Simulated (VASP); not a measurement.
These are PBE GGA with D3 dispersion (Becke-Johnson damping), VASP's PBE PAW potentials (set 64) (plane waves; VASP) values and carry that method's errors.

The input files of a VASP run:

File POSCAR:
```
Pd slab of MoSe2/Pd
1
    5.6984470000     0.0000000000     0.0000000000
   -2.8492240000     4.9350000000     0.0000000000
    0.0000000000     0.0000000000    21.7376780000
Pd
16
Direct
  0.0000000000   0.0000000000   0.3496907160
  0.1666670000   0.3333330000   0.4505287342
  0.3333330000   0.1666670000   0.5494712658
  0.0000000000   0.0000000000   0.6503092840
  0.0000000000   0.5000000000   0.3496907160
  0.1666670000   0.8333330000   0.4505287342
  0.3333330000   0.6666670000   0.5494712658
  0.0000000000   0.5000000000   0.6503092840
  0.5000000000   0.0000000000   0.3496907160
  0.6666670000   0.3333330000   0.4505287342
  0.8333330000   0.1666670000   0.5494712658
  0.5000000000   0.0000000000   0.6503092840
  0.5000000000   0.5000000000   0.3496907160
  0.6666670000   0.8333330000   0.4505287342
  0.8333330000   0.6666670000   0.5494712658
  0.5000000000   0.5000000000   0.6503092840
```

### KPOINTS
```
Automatic mesh
0
Gamma
5 5 1
0 0 0
```

### INCAR
```
! general
SYSTEM  = Pd slab of MoSe2/Pd
PREC    = Normal
ENCUT   = 350
LREAL   = Auto
LASPH   = .TRUE.
SYMPREC = 1E-4

! electronic loop
EDIFF   = 1E-6
NELM    = 100
NELMIN  = 4
ALGO    = Normal
LMAXMIX = 4

! smearing
ISMEAR  = 1
SIGMA   = 0.1

! functional
GGA     = PE
IVDW    = 12

! output
LWAVE   = .FALSE.
LCHARG  = .FALSE.
LORBIT  = 11
LVHAR   = .TRUE.

! other
LDIPOL  = .TRUE.
IDIPOL  = 3
DIPOL   = 0.5 0.5 0.5
```

POTCAR, in this order: Pd (PBE.64 set). Program: vasp_std. Read from the step before: WAVECAR.

The run wrote:

OUTCAR:
```
 ion  position               nearest neighbor table
   1  0.000  0.000  0.350-  14 2.74   2 2.74   6 2.74  13 2.85  13 2.85   9 2.85   9 2.85   5 2.85
                             5 2.85
   2  0.167  0.333  0.451-   3 2.71  11 2.71   7 2.71  13 2.74   1 2.74   5 2.74  14 2.85  14 2.85
                            10 2.85  10 2.85   6 2.85   6 2.85
   3  0.333  0.167  0.549-   2 2.71  10 2.71   6 2.71   4 2.74  16 2.74  12 2.74  15 2.85  15 2.85
                            11 2.85  11 2.85   7 2.85   7 2.85
   4  0.000  0.000  0.650-   3 2.74  15 2.74  11 2.74  16 2.85  16 2.85  12 2.85  12 2.85   8 2.85
                             8 2.85
   5  0.000  0.500  0.350-  10 2.74   6 2.74   2 2.74   9 2.85   9 2.85  13 2.85  13 2.85   1 2.85
                             1 2.85
   6  0.167  0.833  0.451-   7 2.71  15 2.71   3 2.71   9 2.74   5 2.74   1 2.74  10 2.85  10 2.85
                            14 2.85  14 2.85   2 2.85   2 2.85
   7  0.333  0.667  0.549-   6 2.71  14 2.71   2 2.71   8 2.74  12 2.74  16 2.74  11 2.85  11 2.85
                            15 2.85  15 2.85   3 2.85   3 2.85
   8  0.000  0.500  0.650-   7 2.74  11 2.74  15 2.74  12 2.85  12 2.85  16 2.85  16 2.85   4 2.85
                             4 2.85
   9  0.500  0.000  0.350-   6 2.74  10 2.74  14 2.74   5 2.85   5 2.85   1 2.85   1 2.85  13 2.85
                            13 2.85
  10  0.667  0.333  0.451-  11 2.71   3 2.71  15 2.71   5 2.74   9 2.74  13 2.74   6 2.85   6 2.85
                             2 2.85   2 2.85  14 2.85  14 2.85
  11  0.833  0.167  0.549-  10 2.71   2 2.71  14 2.71  12 2.74   8 2.74   4 2.74   7 2.85   7 2.85
                             3 2.85   3 2.85  15 2.85  15 2.85
  12  0.500  0.000  0.650-  11 2.74   7 2.74   3 2.74   8 2.85   8 2.85   4 2.85   4 2.85  16 2.85
                            16 2.85
  13  0.500  0.500  0.350-   2 2.74  14 2.74  10 2.74   1 2.85   1 2.85   5 2.85   5 2.85   9 2.85
                             9 2.85
  14  0.667  0.833  0.451-  15 2.71   7 2.71  11 2.71   1 2.74  13 2.74   9 2.74   2 2.85   2 2.85
                             6 2.85   6 2.85  10 2.85  10 2.85
  15  0.833  0.667  0.549-  14 2.71   6 2.71  10 2.71  16 2.74   4 2.74   8 2.74   3 2.85   3 2.85
                             7 2.85   7 2.85  11 2.85  11 2.85
  16  0.500  0.500  0.650-  15 2.74   3 2.74   7 2.74   4 2.85   4 2.85   8 2.85   8 2.85  12 2.85
                            12 2.85
  LATTYP: Found a hexagonal cell.
 ALAT       =     5.6984470000
 C/A-ratio  =     3.8146670488
 Subroutine PRICEL returns following result:
  LATTYP: Found a hexagonal cell.
 ALAT       =     2.8492235000
 C/A-ratio  =     7.6293340975
...
```

File OSZICAR:
```
       N       E                     dE             d eps       ncg     rms          rms(c)
DAV:   1    -0.785409386225E+02   -0.78541E+02   -0.29893E-05   976   0.340E-02    0.371E-02
DAV:   2    -0.785412708885E+02   -0.33227E-03   -0.36080E-04  1128   0.200E-01    0.194E-01
DAV:   3    -0.785408953944E+02    0.37549E-03   -0.21661E-04  1136   0.164E-01    0.925E-03
DAV:   4    -0.785409191957E+02   -0.23801E-04   -0.22081E-05  1016   0.167E-02    0.441E-03
DAV:   5    -0.785409208635E+02   -0.16678E-05   -0.52054E-07   568   0.364E-03    0.187E-03
DAV:   6    -0.785409208790E+02   -0.15478E-07   -0.74565E-08   528   0.130E-03
   1 F= -.86151294E+02 E0= -.86145601E+02  d E =-.170773E-01
```

File OUTCAR:
```
------------------------ aborting loop because EDIFF is reached ----------------------------------------
 Edisp (eV)   -7.61037
  FORCE on cell =-STRESS in cart. coord.  units (eV):
  Direction    XX          YY          ZZ          XY          YZ          ZX
  --------------------------------------------------------------------------------------
  Total     -21.71970   -21.71970    -1.89209     0.00000     0.00000     0.00000
  in kB     -56.92560   -56.92561    -4.95902     0.00001     0.00000     0.00000
  external pressure =      -39.60 kB  Pullay stress =        0.00 kB
  volume of cell :      611.30
      direct lattice vectors                 reciprocal lattice vectors
     5.698447000  0.000000000  0.000000000     0.175486409  0.101317140  0.000000000
    -2.849224000  4.935000000  0.000000000     0.000000000  0.202634245  0.000000000
     0.000000000  0.000000000 21.737678000     0.000000000  0.000000000  0.046003074
 POSITION                                       TOTAL-FORCE (eV/Angst)
 -----------------------------------------------------------------------------------
      0.00000      0.00000      7.60146         0.000000     -0.000000     -0.005221
      0.00000      1.64500      9.79345        -0.000000      0.000000      0.005297
      1.42461      0.82250     11.94423         0.000000     -0.000000     -0.005297
      0.00000      0.00000     14.13621         0.000000     -0.000000      0.005221
     -1.42461      2.46750      7.60146         0.000000     -0.000000     -0.005221
     -1.42461      4.11250      9.79345        -0.000000      0.000000      0.005297
     -0.00000      3.29000     11.94423         0.000000     -0.000000     -0.005297
     -1.42461      2.46750     14.13621         0.000000     -0.000000      0.005221
      2.84922      0.00000      7.60146         0.000000     -0.000000     -0.005221
      2.84923      1.64500      9.79345        -0.000000      0.000000      0.005297
      4.27383      0.82250     11.94423         0.000000     -0.000000     -0.005297
      2.84922      0.00000     14.13621         0.000000     -0.000000      0.005221
      1.42461      2.46750      7.60146         0.000000     -0.000000     -0.005221
      1.42461      4.11250      9.79345        -0.000000      0.000000      0.005297
      2.84922      3.29000     11.94423         0.000000     -0.000000     -0.005297
      1.42461      2.46750     14.13621         0.000000     -0.000000      0.005221
 -----------------------------------------------------------------------------------
    total drift:                                0.000000      0.000000      0.000000
  FREE ENERGIE OF THE ION-ELECTRON SYSTEM (eV)
  ---------------------------------------------------
  free  energy   TOTEN  =       -86.1512935963 eV

  energy  without entropy=      -86.1342163141  energy(sigma->0) =      -86.14560117

 total charge

# of ion       s       p       d       tot
------------------------------------------
    1        0.442   0.301   8.485   9.227
    2        0.466   0.443   8.448   9.357
    3        0.466   0.443   8.448   9.357
    4        0.442   0.301   8.485   9.227
    5        0.442   0.301   8.485   9.227
    6        0.466   0.443   8.448   9.357
    7        0.466   0.443   8.448   9.357
    8        0.442   0.301   8.485   9.227
    9        0.442   0.301   8.485   9.227
   10        0.466   0.443   8.448   9.357
   11        0.466   0.443   8.448   9.357
   12        0.442   0.301   8.485   9.227
   13        0.442   0.301   8.485   9.227
   14        0.466   0.443   8.448   9.357
   15        0.466   0.443   8.448   9.357
   16        0.442   0.301   8.485   9.227
--------------------------------------------------
tot          7.263   5.949 135.463 148.675
```
(Selected blocks of OUTCAR.)

The cell is a four-layer slab with vacuum, built from Pd (fcc) and stretched in plane to match MoSe2, hence the large in-plane stress. It was run without spin polarisation. Its energy and stress are not those of an unstrained Pd surface.
